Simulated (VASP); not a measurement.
VASP runs on GeTe (space group R3m) share one base input (PBE GGA, plane waves, VASP's PBE PAW potentials (set 64)) and change the settings named in each case.

### INCAR
```
SYSTEM = GeTe
PREC = Accurate; ENCUT = 300; LREAL = F
LASPH = T
EDIFF = 1E-6; NELM = 100; ALGO = Normal
LMAXMIX = 4
ISMEAR = 0; SIGMA = 0.01
GGA = PE
ISIF = 2
LWAVE = F; LCHARG = F
```

KPOINTS:
```
Automatic
0
gamma
 8 8 8
```

File POSCAR:
```
GeTe
1
    2.0685230000     1.1942620000     3.6334070000
   -2.0685230000     1.1942620000     3.6334070000
    0.0000000000    -2.3885250000     3.6334070000
Ge Te
1 1
Direct
  0.9922300000   0.9922300000   0.9922300000
  0.5287770000   0.5287770000   0.5287770000
```

POTCAR, in this order: Ge_d Te (PBE.64 set). Program: vasp_std.

| change | E(σ→0) (eV/atom) | pressure (GPa) | largest force (eV/Å) | gap on the mesh (eV) |
|---|---|---|---|---|
| base run | -3.9055 | 2.45 | 0.355 | 0.46 |
| GGA removed, POTCAR Ge_d Te (LDA.64 set) | -4.5723 | -1.57 | 0.237 | 0.46 |
| GGA_COMPAT = .FALSE., LNONCOLLINEAR = .TRUE., LSORBIT = .TRUE., MAGMOM = 0.0 0.0 0.0 0.0 0.0 0.0, program vasp_ncl | -3.9597 | (withheld) | 0.355 | (withheld) |
| KPOINTS 2×2×2 Γ-centred mesh | -3.1036 | 12.03 | 1.934 | 0.56 |

**Question.** Complete the blanks.

**Answer.** 
- GGA_COMPAT = .FALSE., LNONCOLLINEAR = .TRUE., LSORBIT = .TRUE., MAGMOM = 0.0 0.0 0.0 0.0 0.0 0.0, program vasp_ncl, pressure (GPa): 2.51
- GGA_COMPAT = .FALSE., LNONCOLLINEAR = .TRUE., LSORBIT = .TRUE., MAGMOM = 0.0 0.0 0.0 0.0 0.0 0.0, program vasp_ncl, gap on the mesh (eV): 0.36

Energies of different potentials or functionals have different zeros.  Unless said otherwise, spin-orbit coupling is left out, though it shifts the bands of the heavy elements here. At 300 eV the pressure can carry a Pulay error.

Left out are runs that ran out of time, are held back, or changed the cell or the kind of run, fixed moments of cells without a moment, rows past the twelfth, gaps on odd meshes, pressures of charged cells and columns that move by less than the noise.

The structure comes from a computed database's GeTe entry; how it stands against other phases isn't given here. The cell was not relaxed at this level, forces remain on its atoms, its lattice was scaled by up to 2.5 %.
